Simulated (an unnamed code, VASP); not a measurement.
# Cross-check of TiSe2 between VASP and the unnamed code, part 2 of 2

Wanted: the spread between two codes on one cell, functional and k mesh. The cell is taken from a series of runs on this material, whose earlier steps may have relaxed, scaled, displaced or heated it; both programs get it as it stands.

VASP 6.6.1 and the unnamed code.

So far: The starting structure; VASP: zone-centre phonons, PBE, pair 1.

### Step 3. The unnamed code: zone-centre phonons, PBE, pair 1

Level of this step: the unnamed code beside VASP: Kohn-Sham DFT, plane waves, PBE (unnamed code).

The unnamed code runs on its PAW soft_1 files.

The same cell, functional and mesh now go to the unnamed code, which takes its cutoff from its data sets.

Contents of input.yaml:

```yaml
crystal:
  lattice:
    - [3.4935676251, 0.0, 0.0]
    - [-1.7467838126, 2.99526313, 0.0]
    - [0.0, 0.0, 30.46]
  atoms:
    - { symbol: Ti, position: [0.3327489604, 0.6654979208, 0.3282994091] }
    - { symbol: Se, position: [0.6669588531, 0.3339177062, 0.3815794162] }
    - { symbol: Se, position: [0.6669588531, 0.3339177062, 0.2750194019] }
  periodic: [true, true, false]
kpoints:
  mp_grid: { grid: [9, 9, 1] }
hamiltonian:
  xc: pbe
  pseudopotentials: { kind: paw, paw: { folder: soft_1 } }
scf:
  occupations: { method: fixed }
output:
  eigenvalues: true
phonons:
  method: dfpt
```

The run is started by

```sh
> dft run input.yaml --threads 4 --pin off --max-ram 16384MiB --backend cpu --events-out ev --progress --plain --runs-dir out
```

Numbers of over 12 decimals in the logs are rounded to 6 here.

What it wrote:

```text
Warning: crystal.symmetry: narrowed to the stabiliser of the run's FFT grids — unitary ops 4 → 2. A phonons.method: dfpt run fills in the rows of the dynamical matrix that it does not solve by its symmetry operations, which is exact only for operations that map its FFT grids onto themselves: filled in by any other, the frequencies could depend on the order in which like atoms are typed, or, by more than the grids' own error, on where the crystal sits among the grids' points. Excluded: 2 operations. The run can therefore solve more perturbations, solve them on more k-points, or both, and cost more. [rest of the remark cut]
Engine: dft, aarch64-unknown-linux-gnu
Pseudopotentials: kind: paw
Pseudopotential: Ti, paw, valence charge 12, recommended cutoff 420 eV (normal), soft_1/Ti.paw
Pseudopotential: Se, paw, valence charge 16, recommended cutoff 420 eV (normal), soft_1/Se.paw
Functional definition: PBE
  parameter kappa = 0.804
  parameter beta = 0.066725
  exchange = pbe_x(kappa = kappa, mu = beta*pi^2/3)
  correlation = pbe_c(beta = beta)
Crystal: 3 atoms, lattice volume = 318.738 Å³
Basis set: ecut = 420 eV, 6195 PW (Γ), exchange–correlation on 48×48×432 points (8 copies of the dense FFT grid, shifted against one another)
Bands: 27, of which v1, the nominal top of the filled ones, is band 22 counted from 1 (21 counted from 0)
Symmetry: 4 space group operations
k-points: 25 of 81 (irreducible under 2 space group operations, time reversal used)
Non-local potential: Ti, projectors of the file, l = 0: 3, l = 1: 2, l = 2: 3, l = 3: 1
Non-local potential: Se, projectors of the file, l = 0: 2, l = 1: 2, l = 2: 3, l = 3: 1
PAW form: soft (Blöchl's): semilocal exchange-correlation on the pseudo side does not see the compensation charge
PAW one-centre angular grid: Ti, 590 points (default); XC on 64 Gauss nodes
PAW one-centre angular grid: Se, 590 points (default); XC on 64 Gauss nodes
Initial density: superposition of atomic densities (neutral atoms: chi_scale 0, normalization atom)
Initial wavefunctions: pseudopotential atomic-orbital guess
Functional: x = pbe(κ = 0.804, μ = 0.219515), c = pbe(β = 0.066725)
SCF iter   1: F=—  HF=-13441.305065 eV  |F-HF|=—  |Δ(HF+E_count)|=         —  Δρ=2.25e-2  dr2=1.94e0  ethr=3.10e-3  ⟨swp⟩=6.0  Hψ=2807  notcnv=0  defer=53
preconditioner: auto → Resta (q_TF=auto, 1.961 Å⁻¹)  ε∞=2.2  [insulator: Δε(μ)=0.680 eV  Ē_g=7.448 eV  n_scr=18 (ndim 8)  ℏωp=8.3 eV  f_vac=0.764  ε∞_Penn≈2.2  vacuum switching on, ρ_ref=4.0e-3 e/Å³]
SCF iter   2: F=—  HF=-13441.153957 eV  |F-HF|=—  |Δ(HF+E_count)|=   1.51e-1  Δρ=2.13e-2  dr2=3.15e0  ethr=3.10e-3  ⟨swp⟩=4.0  Hψ=1534  notcnv=0  defer=61
SCF iter   3: F=—  HF=-13440.946632 eV  |F-HF|=—  |Δ(HF+E_count)|=   2.07e-1  Δρ=1.25e-2  dr2=8.34e-1  ethr=3.10e-3  ⟨swp⟩=3.5  Hψ=1037  notcnv=0  defer=52
SCF iter   4: F=—  HF=-13440.868595 eV  |F-HF|=—  |Δ(HF+E_count)|=   7.80e-2  Δρ=6.44e-3  dr2=1.92e-1  ethr=1.89e-3  ⟨swp⟩=2.0  Hψ=926  notcnv=0  defer=51
SCF iter   5: F=—  HF=-13440.850296 eV  |F-HF|=—  |Δ(HF+E_count)|=   1.83e-2  Δρ=7.94e-4  dr2=1.49e-3  ethr=4.36e-4  ⟨swp⟩=2.7  Hψ=898  notcnv=0  defer=61
SCF iter   6: F=—  HF=-13440.851597 eV  |F-HF|=—  |Δ(HF+E_count)|=   1.30e-3  Δρ=3.17e-4  dr2=1.87e-4  ethr=3.39e-6  ⟨swp⟩=3.0  Hψ=1479  notcnv=0  defer=74
SCF iter   7: F=—  HF=-13440.851656 eV  |F-HF|=—  |Δ(HF+E_count)|=   5.99e-5  Δρ=1.03e-4  dr2=5.61e-5  ethr=4.25e-7  ⟨swp⟩=3.0  Hψ=1314  notcnv=0  defer=75
SCF iter   8: F=—  HF=-13440.851644 eV  |F-HF|=—  |Δ(HF+E_count)|=   1.23e-5  Δρ=3.14e-5  dr2=1.38e-6  ethr=1.27e-7  ⟨swp⟩=2.7  Hψ=1226  notcnv=0  defer=73
SCF iter   9: F=—  HF=-13440.851696 eV  |F-HF|=—  |Δ(HF+E_count)|=   5.14e-5  Δρ=1.29e-5  dr2=2.65e-7  ethr=3.13e-9  ⟨swp⟩=3.6  Hψ=1357  notcnv=0  defer=73
SCF iter  10: F=—  HF=-13440.851696 eV  |F-HF|=—  |Δ(HF+E_count)|=   7.22e-8  Δρ=6.72e-6  dr2=1.42e-7  ethr=6.02e-10  ⟨swp⟩=2.8  Hψ=1305  notcnv=0  defer=70
SCF iter  11: F=—  HF=-13440.851696 eV  |F-HF|=—  |Δ(HF+E_count)|=   1.07e-8  Δρ=3.52e-7  dr2=3.37e-10  ethr=3.24e-10  ⟨swp⟩=3.4  Hψ=1115  notcnv=0  defer=63
SCF iter  12: F=-13440.851696 eV  HF=-13440.851696 eV  |F-HF|=1.15e-10  |Δ(HF+E_count)|=   2.08e-9  Δρ=7.64e-8  dr2=5.21e-11  ethr=1.00e-12  ⟨swp⟩=22.7  Hψ=6171  notcnv=0
SCF 1 converged in 12 iterations: F = -13440.851696 eV  dr2 = 5.21e-11
  greatest PAW one-centre occupation: 1.000 electrons in one spin orbital (limit 2), on the Se atom at site 2 (counted from 0), in its partial waves of l = 2
DFPT response loops at Γ: preconditioner auto → none (the input reference at scf.mixing.eps_inf says where Resta's filter doesn't serve); β = 0.50; Broyden in place of MSR1
SCF converged after 12 iterations
Free energy (F): -13440.851696 eV
Harris-Foulkes:  -13440.851696 eV  (|F-HF|=1.15e-10)
Internal energy: -13440.851696 eV  (E = F + TS)
E sigma→0 (E₀):  -13440.851696 eV
Fermi energy:    -6.093652 eV
--- Per-component energies (eV) ---
  E_band       = -1580.551373
  E_kinetic    = 501.124751
  E_local      = -105442.427232  (includes V_loc(G=0)·N_el)
  E_nonlocal   = -648.840425
  E_hartree    = 52442.336597
  E_xc         = -286.764832
  E_vxc        = -326.681285  (∫ρ·V_xc dr)
  E_paw        = -5301.359865  (= ΣΔE_a)
  E_vpaw       = -548.398331  (= ΣTr[D̂ρ^β])
  E_aug_tail   = -0.000828  (compensation charges beyond the density's cutoff)
  E_ewald      = 45295.080138
  E_smearing   = -0.000000  (= −TS)
  E_closure    = -0.000000  (closes the sum)
  Σ components = -13440.851696   (vs F -13440.851696, Δ=0.00e0)
--- Band table (eV; the first three rows and the last of 25) ---
  k-point 0: bands = [... 18 lower, -6.9489, -6.7734, -6.1512, -6.0937, -4.6821, -3.0019, -2.9779, -2.8397, ... 1 higher]
  k-point 1: bands = [... 18 lower, -6.9982, -6.9485, -6.3721, -6.1845, -4.7818, -3.2776, -3.1545, -3.0270, ... 1 higher]
  k-point 2: bands = [... 18 lower, -7.7324, -6.8323, -6.7773, -6.4391, -5.1402, -3.4547, -3.4030, -3.2997, ... 1 higher]
  k-point 24: bands = [... 18 lower, -8.8407, -7.8091, -7.6322, -6.4894, -5.2805, -3.6446, -3.5626, -3.0655, ... 1 higher]
--- Phonons (Γ-DFPT): 9 representative perturbations + reference, on 25 of 81 k-points (Σ response iterations 41) ---
  ASR residual: 8.342e-5 → 0.000e0 eV/Å²; symmetrization residual: 1.177e-5 eV/Å²
  The last average, over the group as it would stand without the narrowing to the FFT grids, took up to 3.069e-6 eV/Å² of the zone centre's force constants
  ASR residual per site (eV/Å²): 8.34e-5 5.00e-5 3.22e-5
  Γ frequencies (cm⁻¹): 0.00 0.00 0.00 64.24 67.25 212.35 221.54 225.85 299.72
  non-analytic LO–TO correction: not included (Born effective charges unavailable; polar crystals: no LO–TO splitting at Γ)
```

The job ended after 68 s (4 threads of Arm Neoverse V1, shared host; peak memory 1.2 GiB).

### Step 4. Differences

Known differences besides the potentials themselves: fixed occupations in the unnamed code, narrow Gaussian smearing in VASP; the unnamed code cuts the interaction across the vacuum, VASP repeats the sheet without a dipole correction; the data sets hold 44 valence electrons in the unnamed code (on its PAW soft_1 files) and 24 in VASP; the cutoff is 420 eV in the unnamed code and 500 eV in VASP. Total energies have different zeros and are not compared.

Compared:

```
             quantity  unnamed  VASP  difference
optical mode 1 (cm⁻¹)    64.2   64.8     -0.92 %
optical mode 2 (cm⁻¹)    67.2   67.8     -0.78 %
optical mode 3 (cm⁻¹)   212.3  212.8     -0.23 %
optical mode 4 (cm⁻¹)   221.5  222.6     -0.46 %
optical mode 5 (cm⁻¹)   225.8  226.7     -0.36 %
optical mode 6 (cm⁻¹)   299.7  300.5     -0.26 %
```

Modes are paired by rising frequency, not by their patterns, so a pair may set unlike modes beside each other; they are those without the splitting of longitudinal modes. Where the cell holds vacuum, a pressure given here is an average over it and none of the material.

### Step 5. The unnamed code: zone-centre phonons, PBE, pair 2

Second derivatives magnify differences that forces hide, and they need a tight electronic threshold.

The cell is taken from a series of runs on this material, whose earlier steps may have relaxed, scaled, displaced or heated it; both programs get it as it stands.

input.yaml, the sections that differ from step 3:

```yaml
crystal:
  lattice:
    - [3.4935676251, 0.0, 0.0]
    - [-1.7467838126, 3.0255183131, 0.0]
    - [0.0, 0.0, 30.46]
  atoms:
    - { symbol: Ti, position: [0.3333333333, 0.6666666667, 0.3282994091] }
    - { symbol: Se, position: [0.6666666667, 0.3333333333, 0.3814392028] }
    - { symbol: Se, position: [0.6666666667, 0.3333333333, 0.2751596153] }
  periodic: [true, true, false]
# kpoints, hamiltonian, scf, output, phonons: as in step 3
```

What it wrote:

```text
[...]
Crystal: 3 atoms, lattice volume = 321.958 Å³
Basis set: ecut = 420 eV, 6251 PW (Γ), exchange–correlation on 48×48×432 points (8 copies of the dense FFT grid, shifted against one another)
Bands: 27, of which v1, the nominal top of the filled ones, is band 22 counted from 1 (21 counted from 0)
Symmetry: 12 space group operations
[...]
k-point 2: bands = [... 18 lower, -7.7523, -6.8253, -6.7913, -6.4359, -5.1663, -3.4981, -3.4225, -3.3419, ... 1 higher]
  k-point 24: bands = [... 18 lower, -8.8421, -7.8179, -7.6396, -6.4674, -5.3232, -3.6824, -3.6004, -3.1229, ... 1 higher]
[...]
ASR residual: 5.606e-5 → 0.000e0 eV/Å²; symmetrization residual: 1.546e-5 eV/Å²
[...]
ASR residual per site (eV/Å²): 4.20e-5 5.61e-5 5.02e-5
  Γ frequencies (cm⁻¹): 0.00 0.00 0.00 63.26 63.26 211.88 224.67 224.67 295.63
[...]
[key lines of the parts left out:]
SCF converged after 12 iterations
Free energy (F): -13440.854217 eV
Fermi energy:    -6.172241 eV
```

It took 53 s on 4 threads of Arm Neoverse V1, shared host; peak memory 1.2 GiB.

### Step 6. VASP: zone-centre phonons, PBE, pair 2

The same cell, functional and mesh now go to VASP, with its own data sets.

Contents of INCAR:

```
SYSTEM = TiSe2
PREC = Accurate
ENCUT = 500
EDIFF = 1E-08
NELM = 120
ISMEAR = 0
SIGMA = 0.01
LREAL = .FALSE.
ALGO = Normal
GGA = PE
NBANDS = 18
LASPH = .TRUE.
LORBIT = 11
LWAVE = .FALSE.
LCHARG = .FALSE.
ISIF = 2
IBRION = 8
GGA_COMPAT = .FALSE.
EFERMI = MIDGAP
NELMDL = -8
KPAR = 2
```

Contents of POSCAR:

```
TiSe2
1.0
    3.4935676251      0.0000000000      0.0000000000
   -1.7467838126      3.0255183131      0.0000000000
    0.0000000000      0.0000000000     30.4600000000
Ti Se
1 2
Direct
    0.3333333333      0.6666666667      0.3282994091
    0.6666666666      0.3333333334      0.3814392028
    0.6666666666      0.3333333334      0.2751596153
```

Contents of KPOINTS:

```
Automatic mesh
0
Gamma
9 9 1
0 0 0
```

The projector-augmented-wave data sets are Ti_sv and Se (PBE family, release 64).

The run is started by

```sh
> mpirun -np 2 vasp_std
```

What it wrote:

```text
[... set-up lines as in an earlier step ...]
 entering main loop
       N       E                     dE             d eps       ncg     rms          rms(c)
DAV:   1     0.163796880713E+03    0.16380E+03   -0.10113E+04   528   0.952E+02
DAV:   2     0.199404148254E+01   -0.16180E+03   -0.15875E+03   618   0.230E+02
DAV:   3    -0.198741473897E+02   -0.21868E+02   -0.21774E+02   734   0.812E+01
DAV:   4    -0.208616040563E+02   -0.98746E+00   -0.98511E+00   630   0.164E+01
[...]
DAV:  29    -0.178427017062E+02   -0.50284E-07    0.86985E-10   300   0.120E-04    0.271E-05
DAV:  30    -0.178427017239E+02   -0.17696E-07    0.10705E-09   264   0.735E-05    0.133E-05
DAV:  31    -0.178427017265E+02   -0.26143E-08    0.11851E-09   262   0.290E-05
   1 F= -.17842702E+02 E0= -.17842702E+02  d E =0.000000E+00
 Linear response reoptimize wavefunctions to high precision
DAV:   1    -0.178427017284E+02   -0.18786E-08    0.12319E-09   278   0.183E-05
DAV:   2    -0.178427017284E+02   -0.16371E-10    0.12192E-09   258   0.647E-06
[...]
RMM:  13    -0.758722511476E-01    0.11344E-06    0.92938E-08  3885   0.220E-04    0.160E-05
RMM:  14    -0.758722694653E-01   -0.18318E-07    0.53245E-08  3956   0.123E-04    0.122E-05
RMM:  15    -0.758722732750E-01   -0.38097E-08   -0.60576E-09  3957   0.717E-05    0.703E-06
 first order change of Fermi-energy   0.64037E+00
 force on displaced ion       2 direction 1 :  -2.311   0.004   0.005
 Linear response progress:
  Degree of freedom:   4/  4
       N       E                     dE             d eps       ncg     rms          rms(c)
RMM:   1    -0.128154395659E+00   -0.12815E+00    0.13527E-02  1016   0.154E+00
RMM:   2    -0.123021864084E+00    0.51325E-02   -0.45577E-03   857   0.350E-01    0.124E-01
RMM:   3    -0.123195618278E+00   -0.17375E-03   -0.95529E-04   829   0.217E-01    0.123E-01
RMM:   4    -0.123092579024E+00    0.10304E-03   -0.43315E-04   848   0.158E-01    0.545E-02
[...]
RMM:  15    -0.123217780260E+00   -0.17273E-06    0.28362E-07  1053   0.165E-04    0.295E-05
RMM:  16    -0.123217888872E+00   -0.10861E-06    0.15149E-07  1005   0.120E-04    0.112E-05
RMM:  17    -0.123217885105E+00    0.37669E-08    0.59968E-08  1029   0.734E-05    0.191E-05
 first order change of Fermi-energy   0.81831E+00
 force on displaced ion       2 direction 3 :  -0.000   0.000  -9.515
 Linear response finished
```

Parts of OUTCAR (step 6):

```text
  Total        0.0324765      0.0324765      0.0596368     -0.0000000      0.0000000      0.0000000
  in kB        0.1616149      0.1616149      0.2967741     -0.0000000      0.0000000      0.0000000
  external PRESSURE =       0.2066679 kB  Pullay stress =       0.0000000 kB

 POSITION                                       TOTAL-FORCE (eV/Angst)
 -----------------------------------------------------------------------------------
     -0.00000      2.01701     10.00000        -0.000000     -0.000000     -0.000000
      1.74678      1.00851     11.61864        -0.000000      0.000000      0.022071
      1.74678      1.00851      8.38136         0.000000      0.000000     -0.022071
 -----------------------------------------------------------------------------------
    total drift:                                0.000001     -0.000000      0.000006

[... 2 further parts left out ...]
```

### Step 7. Differences

What differs besides the data sets and the points named for the pairs above, as far as they apply: the data sets hold 44 valence electrons in the unnamed code (on its PAW soft_1 files) and 24 in VASP. Total energies have different zeros and are not compared.

The two programs side by side:

```
                  quantity  unnamed  VASP  difference
optical mode 1 to 2 (cm⁻¹)    63.3   63.8     -0.91 %
     optical mode 3 (cm⁻¹)   211.9  212.4     -0.23 %
optical mode 4 to 5 (cm⁻¹)   224.7  225.5     -0.39 %
     optical mode 6 (cm⁻¹)   295.6  296.6     -0.32 %
```

Modes are paired by rising frequency, not by their patterns, so a pair may set unlike modes beside each other; they are those without the splitting of longitudinal modes. Where the cell holds vacuum, a pressure given here is an average over it and none of the material.

### Step 8. Results

```json
{
 "r.m.s. difference of the optical zone-centre modes, each program's sorted by frequency (zone-centre phonons, PBE, pair 1)": "0.73 cm⁻¹",
 "difference in optical mode 1 (zone-centre phonons, PBE, pair 1)": "-0.9 %",
 "r.m.s. difference of the optical zone-centre modes, each program's sorted by frequency (zone-centre phonons, PBE, pair 2)": "0.74 cm⁻¹",
 "difference in optical mode 1 to 2 (zone-centre phonons, PBE, pair 2)": "-0.9 %"
}
```

What this shows: The r.m.s. difference of the optical zone-centre modes, each program's sorted by frequency is 0.73 cm⁻¹ (zone-centre phonons, PBE, pair 1). The data sets hold unlike numbers of valence electrons (44 in the unnamed code and 24 in VASP), so part of the differences may come from the potentials. Among the rows given in per cent, the largest difference of the zone-centre phonons, PBE, pair 1 pair is in optical mode 1, -0.9 %. Among the rows given in per cent, the largest difference of the zone-centre phonons, PBE, pair 2 pair is in optical mode 1 to 2, -0.9 %. How closely two codes agree says nothing of how well the functional describes the real material.

[Lines on the potential files, build, host, timing and source positions are cut from VASP's logs without a mark.]

[Logs are printed without paths, hosts, clocks, repeated set-up lines and the standing remarks that a program may print on its own settings, such as how far it seeks lower states.]

[Hosts, paths, dates, database ids (printed as entryN), source tags and the programs' standing remarks are cut or masked in the printed files.]

[VASP runs that did not converge can be left out without a line of their own.]
